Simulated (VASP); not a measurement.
SrP2Pd2, 15 atoms in the cell. The cell holds a slab with vacuum, 15 atoms: a = 5.772 Å, b = 4.277 Å, c = 22.301 Å, α = 90.00°, β = 90.00°, γ = 67.60°. The cell was built by a generator and needn't be a form met in nature.

- Program: VASP 6.6.1
- Task: single point
- Functional: PBE
- Potentials or basis: VASP PAW PBE potentials, release 64 (P, Pd, Sr_sv)
- Cutoff: 520 eV
- k mesh: 3 × 4 × 1
- Occupations: methfessel-paxton, width 0.15 eV
- Spin: no spin polarisation
- Dipole correction: no
- Further INCAR settings: LREAL = Auto; ALGO = Fast; EDIFF = 1e-07; NBANDS = 73

Potentials or basis: VASP PAW PBE potentials, release 64 (P, Pd, Sr_sv).

Run with:

```bash
$ cat potpaw_PBE.64/P/POTCAR potpaw_PBE.64/Pd/POTCAR potpaw_PBE.64/Sr_sv/POTCAR > POTCAR
$ mpirun -np 1 vasp_std > vasp.out
```

Hardware: 1 thread of Intel(R) Xeon(R) 6975P-C (Granite Rapids), with other jobs on the host.

Task: Estimate the wall time of this run.

Result: It took 8.7 min on 1 thread of Intel(R) Xeon(R) 6975P-C (Granite Rapids) (shared host), peak memory 0.64 GiB. Counts: scf iterations 34, k points 7.
